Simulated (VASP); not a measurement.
Method: PBEsol GGA, VASP's PBE PAW potentials (set 64) (plane waves; VASP 6.6.1).

The input files of a VASP run:

**POSCAR**
```
Cd4S3Te
11.9950510
  0.0000000000   0.2491450174   0.2491450174
  0.2491450174   0.0000000000   0.2491450174
  1.0000000086   1.0000000086  -0.0034199389
Cd Te S
4 1 3
Cartesian
  0.9857486539   0.9857486539   0.0108314159
  0.5122644030   0.5122644030   0.4843156668
  0.7535776914   0.7535776914   0.4921473958
  0.7456825166   0.7456825166   0.0017525356
  0.1283026349   0.1283026349   0.1208423827
  0.3826589272   0.3826589272   0.1156311077
  0.6239376883   0.6239376883   0.1234973639
  0.8652625737   0.8652625737   0.1313174960
```

**INCAR**
```
# general
SYSTEM  = Cd4S3Te
PREC    = Accurate
ENCUT   = 400
LREAL   = .FALSE.
LASPH   = .TRUE.
ICHARG  = 11

# electronic loop
EDIFF   = 1E-7
NELM    = 100
ALGO    = Normal
LMAXMIX = 4

# smearing
ISMEAR  = 0
SIGMA   = 0.05

# functional
GGA     = PS

# output
LWAVE   = .FALSE.
LCHARG  = .FALSE.
LORBIT  = 11
```

### KPOINTS
```
k-points along high-symmetry lines
12
Line-mode
Reciprocal
  0.000000   0.000000   0.000000 ! GAMMA
  0.000000   0.000000  -0.500000 ! T

  0.000000   0.000000  -0.500000 ! T
 -0.328125   0.328125  -0.500000 ! H_2

 -0.343750   0.328125  -0.187500 ! H_0
  0.000000   0.500000   0.500000 ! L

  0.000000   0.500000   0.500000 ! L
  0.000000   0.000000   0.000000 ! GAMMA

  0.000000   0.000000   0.000000 ! GAMMA
 -0.335938   0.335938   0.000000 ! S_0

 -0.335938   0.328125  -0.343750 ! S_2
 -0.500000   0.000000  -1.000000 ! F

 -0.500000   0.000000  -1.000000 ! F
  0.000000   0.000000   0.000000 ! GAMMA
```

POTCAR, in this order: Cd Te S (PBE.64 set). Program: vasp_std. Read from the step before: CHGCAR.

Output

File OSZICAR:
```
       N       E                     dE             d eps       ncg     rms          rms(c)
DAV:   1     0.439253652736E+03    0.43925E+03   -0.30094E+04  7224   0.123E+03
DAV:   2     0.484104193517E+01   -0.43441E+03   -0.42663E+03  8112   0.336E+02
DAV:   3    -0.214516055508E+02   -0.26293E+02   -0.26123E+02  8385   0.804E+01
DAV:   4    -0.218518460311E+02   -0.40024E+00   -0.39893E+00  8786   0.899E+00
DAV:   5    -0.218584477418E+02   -0.66017E-02   -0.65996E-02  8420   0.104E+00
DAV:   6    -0.218586509586E+02   -0.20322E-03   -0.20317E-03  8940   0.163E-01
DAV:   7    -0.218586584598E+02   -0.75012E-05   -0.75003E-05  8511   0.254E-02
DAV:   8    -0.218586587871E+02   -0.32725E-06   -0.32749E-06  7177   0.470E-03
DAV:   9    -0.218586588059E+02   -0.18827E-07   -0.18599E-07  5806   0.110E-03
   1 F= -.21858659E+02 E0= -.21853875E+02  d E =-.956719E-02
```

File OUTCAR:
```
 val. band max:        2.5226929648   @ k =   0.0000   0.0000   0.0000

 cond. band min:       2.5851123013   @ k =   0.0000   0.0455   0.0455



 k-point     1 :       0.0000    0.0000    0.0000
  band No.  band energies     occupation
      1     -10.9253      2.00000
      2     -10.7613      2.00000
      3     -10.5902      2.00000
      4      -9.0153      2.00000
      5      -6.3712      2.00000
      6      -6.3712      2.00000
      7      -6.3276      2.00000
      8      -6.3205      2.00000
      9      -6.3205      2.00000
     10      -6.2678      2.00000
     11      -6.2678      2.00000
     12      -6.1397      2.00000
     13      -6.0539      2.00000
     14      -6.0539      2.00000
     15      -6.0312      2.00000
     16      -5.9438      2.00000
     17      -5.9437      2.00000
     18      -5.9258      2.00000
     19      -5.9258      2.00000
     20      -5.8845      2.00000
     21      -5.8845      2.00000
     22      -5.7925      2.00000
     23      -5.7925      2.00000
     24      -5.5412      2.00000
     25      -2.9468      2.00000
     26      -1.1568      2.00000
     27      -1.0686      2.00000
     28       0.5081      2.00000
     29       0.5081      2.00000
     30       0.7756      2.00000
     31       0.7757      2.00000
     32       1.0592      2.00000
     33       1.0592      2.00000
     34       1.4281      2.00000
     35       2.2975      2.00000
     36       2.5226      1.47911
     37       2.5227      1.47810
     38       3.7256      0.00000
     39       3.8164      0.00000
     40       5.1154      0.00000
     41       6.8882      0.00000
     42       7.5339      0.00000
     43       7.5354      0.00000

 k-point     2 :       0.0000    0.0000   -0.0455
  band No.  band energies     occupation
      1     -10.9252      2.00000
      2     -10.7615      2.00000
      3     -10.5901      2.00000
      4      -9.0153      2.00000
      5      -6.3711      2.00000
      6      -6.3711      2.00000
...
```

The 72 electrons would fill 36 bands, but bands 36 and 37 meet at Γ, so PBEsol gives no gap here. The printed band maximum and minimum only lie on either side of the Fermi level and don't bound a real gap. PBEsol makes gaps too small, and CdS and CdTe are both semiconductors, so the missing gap shouldn't be taken as a property of the material.

The density is held fixed in this step, so its total energy and stress have no physical meaning. Unless said otherwise, spin-orbit coupling is left out, though it shifts the bands of the heavy elements here.

The structure was generated: Cd4S3Te was put into an ordered model structure (R3m), which need not be its known phase. It was relaxed first.
